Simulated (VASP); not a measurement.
# Mg12H (a cell with a defect) in VASP: molecular dynamics with PBE+D3(BJ)

Aim: the molecular dynamics of Mg12H (a cell with a defect) with PBE+D3(BJ).

Program: VASP 6.6.1. These are calculated values, not measurements. Logs are shortened: lines on timing, memory, paths and dates and some standing lists are left out, and cuts for length are marked.

### Step 1. The cell of the first run

The cell holds a defect, 13 atoms: a = 6.420 Å, b = 9.630 Å, c = 5.213 Å, α = 90.00°, β = 90.00°, γ = 120.00°.

### Step 2. Molecular dynamics, PBE+D3(BJ)

INCAR reads:

```
PREC     = Accurate       # precision mode
ENCUT    = 520            # plane-wave cutoff, eV
EDIFF    = 1E-5           # SCF threshold, eV
ISMEAR   = -1             # smearing method
SIGMA    = 0.1            # smearing width, eV
LREAL    = F              # projectors in reciprocal space
LASPH    = T              # aspherical terms in the spheres
NELM     = 100            # most SCF steps
ALGO     = Normal         # electronic algorithm
ISIF     = 2              # what is computed and relaxed
LWAVE    = F              # write WAVECAR
LCHARG   = T              # write CHGCAR
GGA      = PE             # functional
IVDW     = 12             # dispersion correction
NBANDS   = 24             # bands
IBRION   = 0              # ionic algorithm
NSW      = 40             # ionic steps
POTIM    = 0.75           # step
TEBEG    = 1680.0       
TEEND    = 1680.0       
ISYM     = 0            
NELMIN   = 4            
RANDOM_SEED= 914726 0 0   
MDALGO   = 3            
LANGEVIN_GAMMA= 20 20
```

KPOINTS reads:

```
Automatic mesh
0
Gamma
  2 2 2
```

POSCAR reads:

```
Mg12H
1.0
    6.4200000000      0.0000000000      0.0000000000
   -4.8150000000      8.3398250000      0.0000000000
    0.0000000000      0.0000000000      5.2130400000
Mg H
12 1
Direct
    0.0112693600      0.0112596400      0.0383016500
    0.2162269400      0.2214907500      0.5392284200
    0.0447212000      0.3438312600     -0.0324806000
    0.1253299700      0.5858488600      0.4761468800
   -0.0527357200      0.6702723900     -0.0706631800
    0.1655630300      0.9132095200      0.4913804800
    0.5176400100     -0.0273820400      0.0155677000
    0.7045512800      0.2059062300      0.5158549900
    0.5201553700      0.3166657600      0.0290059600
    0.6134823600      0.5613003300      0.4757379800
    0.4702040800      0.6558994100     -0.0135307500
    0.6659205600      0.8772913400      0.5417693200
    0.2876065700      0.7418001400      0.0816911400
```

Potentials or basis: VASP PAW PBE potentials, release 64 (Mg, H).

On the command line:

```sh
$ cat potpaw_PBE.64/Mg/POTCAR potpaw_PBE.64/H/POTCAR > POTCAR
$ mpirun -np 1 vasp_std > vasp.out
```

OUTCAR:

```text
PREC = Accurate
   ENCUT = 520
   EDIFF = 1E-5
   ISMEAR = -1
   LREAL = F
   LASPH = T
   NELM = 100
   ISIF = 2
   GGA = PE
   IVDW = 12
   IBRION = 0
   NSW = 40
   POTIM = 0.75
   TEBEG = 1680.0
   ISYM = 0
   NELMIN = 4
 IVDW          = 12

 ion  position               nearest neighbor table
   1  0.011  0.011  0.038-   6 2.90   7 3.00   9 3.12   3 3.12   5 3.15   2 3.15   2 3.16  12 3.23
                            12 3.26   6 3.31   7 3.45  11 3.46
   2  0.216  0.221  0.539-   6 2.83   3 2.98  10 3.00   9 3.06   9 3.15   1 3.15   1 3.16   8 3.21
                             8 3.22  12 3.43   3 3.57
   3  0.045  0.344  0.968-  11 2.88   2 2.98   8 3.03   1 3.12   9 3.21   9 3.26   4 3.32   4 3.39
                             8 3.44   7 3.49   5 3.50   2 3.57
   4  0.125  0.586  0.476-   5 2.91   6 3.03  10 3.17  12 3.21  11 3.22  10 3.26   8 3.29  11 3.31
                             5 3.32   3 3.32   3 3.39
   5  0.947  0.670  0.929-  13 2.09   4 2.91  10 3.01  11 3.01   6 3.06   1 3.15   9 3.17   4 3.32
                             7 3.38  10 3.40  11 3.44   3 3.50   6 3.57
   6  0.166  0.913  0.491-   2 2.83   1 2.90   4 3.03  12 3.06   5 3.06   8 3.19   7 3.21   1 3.31
                             7 3.41  12 3.41  10 3.47   5 3.57
   7  0.518  0.973  0.016-  13 1.99  11 2.91  12 2.95   1 3.00  12 3.19   6 3.21   8 3.25   8 3.25
                             9 3.31   5 3.38   6 3.41   1 3.45   3 3.49
   8  0.705  0.206  0.516-   3 3.03  12 3.05   6 3.19   9 3.20   2 3.21   2 3.22   7 3.25   7 3.25
                             4 3.29   9 3.31   3 3.44
   9  0.520  0.317  0.029-   2 3.06   1 3.12  10 3.15   2 3.15   5 3.17   8 3.20   3 3.21   3 3.26
                             7 3.31   8 3.31  11 3.45  10 3.58
  10  0.613  0.561  0.476-  12 2.91   2 3.00  11 3.00   5 3.01  11 3.10   9 3.15   4 3.17   4 3.26
                             5 3.40   6 3.47   9 3.58
  11  0.470  0.656  0.986-  13 1.81   3 2.88   7 2.91  12 2.97  10 3.00   5 3.01  10 3.10   4 3.22
                             4 3.31  12 3.44   5 3.44   9 3.45   1 3.46
  12  0.666  0.877  0.542-  10 2.91   7 2.95  11 2.97   8 3.05   6 3.06   7 3.19   4 3.21   1 3.23
                             1 3.26   6 3.41   2 3.43  11 3.44
  13  0.288  0.742  0.082-  11 1.81   7 1.99   5 2.09

IMPORTANT INFORMATION: All symmetrisations will be switched off!
NOSYMM: (Re-)initialisation of all symmetry stuff for point group C_1.

----------------------------------------------------------------------------------------

                                     Primitive cell

  volume of cell :     279.1149

  direct lattice vectors                    reciprocal lattice vectors
     6.420000000  0.000000000  0.000000000     0.155763240  0.089929945  0.000000000
    -4.815000000  8.339825000  0.000000000     0.000000000  0.119906593  0.000000000
     0.000000000  0.000000000  5.213040000     0.000000000  0.000000000  0.191826650

  length of vectors
     6.420000000  9.630000313  5.213040000     0.179859895  0.119906593  0.191826650

  position of ions in fractional coordinates (direct lattice)
     0.011269360  0.011259640  0.038301650
     0.216226940  0.221490750  0.539228420
[... 91 lines left out ...]
   TEBEG  = 1680.0;   TEEND  =1680.0 temperature during run
   PSTRESS=    0.0 pullay stress
   NELECT =      25.0000    total number of electrons
   NUPDOWN=      -1.0000    fix difference up-down
   EMIN   =  10.00;   EMAX   =-10.00  energy-range for DOS
   EFERMI =   0.00;   METHOD = LEGACY
   ISMEAR =    -1;   SIGMA  =   0.10  broadening in eV -4-tet -1-fermi 0-gaus
   EFERMI_NEDOS =   21; number of points for ismear=-14 and -15
   IALGO  =     38    algorithm
   IMIX   =      4    mixing-type and parameters
     AMIX     =   0.40;   BMIX     =  1.00
     AMIX_MAG =   1.60;   BMIX_MAG =  1.00
  volume/ion in A,a.u.               =      21.47       144.89
  Fermi-wavevector in a.u.,A,eV,Ry     =   0.732477  1.384180  7.299827  0.536522
  Thomas-Fermi vector in A             =   1.824949
   LORBIT       =      0    0 simple, 1 ext, 2 COOP (PROOUT), +10 PAW based schemes
   GGA     = PE    functional components
   LHFCALC =     F    Hartree Fock is set to
   AEXX    =    0.0000 exact exchange contribution
   IVDW    =    12    specifies the selected vdW correction
   LEPSILON=     F    determine dielectric tensor
   LRPA    =     F    only Hartree local field effects (RPA)
 molecular dynamics for ions
 non-spin polarized calculation
  energy-cutoff  :      520.00
  volume of cell :      279.11
 maximum number of plane-waves:      7532
 NGX is ok and might be reduce to    48
   NGX = 23   NGY = 35   NGZ = 19

--------------------------------------- Ionic step        1  -------------------------------------------

 number of electron      25.0000000 magnetization

 Free energy of the ion-electron system (eV)
  ---------------------------------------------------
  ext. energy  EPLUGINS =         0.00000000
  ---------------------------------------------------
  free energy    TOTEN  =       -20.15227724 eV

  energy without entropy =      -20.00955794  energy(sigma->0) =      -20.08091759

------------------------ aborting loop because EDIFF is reached ----------------------------------------

 Edisp (eV)   -3.47156

 E8    (eV) :    -1.5098
[... 164 lines left out ...]
  ENERGY OF THE ELECTRON-ION-THERMOSTAT SYSTEM (eV)
  ---------------------------------------------------
% ion-electron   TOTEN  =       -23.584755  see above
  kinetic energy EKIN   =         3.420622
  kin. lattice  EKIN_LAT=         0.000000  (temperature 2035.61 K)
  nose potential ES     =         0.000000
  nose kinetic   EPS    =         0.000000
  ---------------------------------------------------
  total energy   ETOTAL =       -20.164133 eV

[... ionic steps 4 to 37 ...]

--------------------------------------- Ionic step       38  -------------------------------------------

 number of electron      25.0000000 magnetization

------------------------ aborting loop because EDIFF is reached ----------------------------------------
[... 117 lines left out ...]
--------------------------------------- Ionic step       40  -------------------------------------------

 number of electron      25.0000000 magnetization

 Free energy of the ion-electron system (eV)
  ---------------------------------------------------
  ext. energy  EPLUGINS =         0.00000000
  ---------------------------------------------------
  free energy    TOTEN  =       -19.20533712 eV

  energy without entropy =      -19.03773870  energy(sigma->0) =      -19.12153791

 E-fermi :   2.4218     XC(G=0):  -8.4781

 val. band max:        2.4172763508   @ k =   0.5000   0.0000   0.0000
 cond. band min:       2.4413166119   @ k =   0.5000   0.0000   0.0000
 fundamental gap:      0.0240402612
 Fermi energy:         2.4218208021

 k-point     1 :       0.0000    0.0000    0.0000
  band No.  band energies     occupation
      1      -4.9669      2.00000
      2      -3.1110      2.00000
      3      -2.2095      2.00000
      4      -1.2499      2.00000
      5      -0.5453      2.00000
      6      -0.0431      2.00000
[... 255 lines left out ...]
  ENERGY OF THE ELECTRON-ION-THERMOSTAT SYSTEM (eV)
  ---------------------------------------------------
% ion-electron   TOTEN  =       -22.674900  see above
  kinetic energy EKIN   =         2.565154
  kin. lattice  EKIN_LAT=         0.000000  (temperature 1526.52 K)
  nose potential ES     =         0.000000
  nose kinetic   EPS    =         0.000000
  ---------------------------------------------------
  total energy   ETOTAL =       -20.109747 eV
```

Run time: 36 min. Hardware: 1 thread of Intel Xeon 8259CL, shared host; peak memory 0.48 GiB.

Results:

| Item | Value |
| --- | --- |
| Dispersion energy per atom | -0.267 eV |

Step by step:
| step | potential energy change (eV) | largest force (eV/Å) | pressure (GPa) | volume (Å³) | temperature (K) |
| --- | --- | --- | --- | --- | --- |
| 1 | 0.0000 | 0.7722 | -0.61 | 279.11 | 1763 |
| 2 | 0.0168 | 0.8274 | -0.58 | 279.11 | 1898 |
| 3 | 0.0391 | 0.9156 | -0.55 | 279.11 | 2036 |
| 4 | 0.0780 | 1.0685 | -0.49 | 279.11 | 2012 |
| 5 | 0.1280 | 1.2424 | -0.42 | 279.11 | 1856 |
| 6 | 0.1765 | 1.4075 | -0.36 | 279.11 | 1687 |
| 7 | 0.2193 | 1.5436 | -0.31 | 279.11 | 1577 |
| 8 | 0.2560 | 1.6135 | -0.27 | 279.11 | 1551 |
| 9 | 0.2804 | 1.5993 | -0.24 | 279.11 | 1512 |
| 10 | 0.2937 | 1.5087 | -0.23 | 279.11 | 1439 |
| 11 | 0.3050 | 1.4179 | -0.22 | 279.11 | 1418 |
| 12 | 0.3023 | 1.2368 | -0.23 | 279.11 | 1443 |
| 13 | 0.2920 | 1.0199 | -0.27 | 279.11 | 1401 |
| 14 | 0.2920 | 0.9800 | -0.30 | 279.11 | 1342 |
| 15 | 0.2997 | 1.0212 | -0.31 | 279.11 | 1312 |
| 16 | 0.3164 | 1.0637 | -0.31 | 279.11 | 1271 |
| 17 | 0.3381 | 1.1011 | -0.30 | 279.11 | 1225 |
| 18 | 0.3580 | 1.1381 | -0.29 | 279.11 | 1199 |
| 19 | 0.3705 | 1.1699 | -0.29 | 279.11 | 1239 |
| 20 | 0.3907 | 1.2009 | -0.28 | 279.11 | 1202 |
| 21 | 0.4124 | 1.2294 | -0.27 | 279.11 | 1086 |
| 22 | 0.4377 | 1.2466 | -0.24 | 279.11 | 1143 |
| 23 | 0.4706 | 1.2514 | -0.20 | 279.11 | 1214 |
| 24 | 0.5120 | 1.2411 | -0.14 | 279.11 | 1253 |
| 25 | 0.5632 | 1.2175 | -0.07 | 279.11 | 1314 |
| 26 | 0.6188 | 1.1964 | 0.00 | 279.11 | 1337 |
| 27 | 0.6770 | 1.2772 | 0.08 | 279.11 | 1341 |
| 28 | 0.7293 | 1.4395 | 0.15 | 279.11 | 1306 |
| 29 | 0.7835 | 1.6200 | 0.23 | 279.11 | 1271 |
| 30 | 0.8314 | 1.7703 | 0.29 | 279.11 | 1233 |
| 31 | 0.8725 | 1.8792 | 0.35 | 279.11 | 1181 |
| 32 | 0.9149 | 1.9722 | 0.41 | 279.11 | 1174 |
| 33 | 0.9470 | 1.9898 | 0.45 | 279.11 | 1083 |
| 34 | 0.9630 | 1.9531 | 0.48 | 279.11 | 1082 |
| 35 | 0.9638 | 1.8595 | 0.48 | 279.11 | 1207 |
| 36 | 0.9618 | 1.7461 | 0.48 | 279.11 | 1242 |
| 37 | 0.9567 | 1.6284 | 0.48 | 279.11 | 1242 |
| 38 | 0.9462 | 1.5143 | 0.47 | 279.11 | 1373 |
| 39 | 0.9439 | 1.4385 | 0.47 | 279.11 | 1492 |
| 40 | 0.9489 | 1.4752 | 0.49 | 279.11 | 1527 |

Caveat: the k points lie up to 0.60 Å⁻¹ apart.
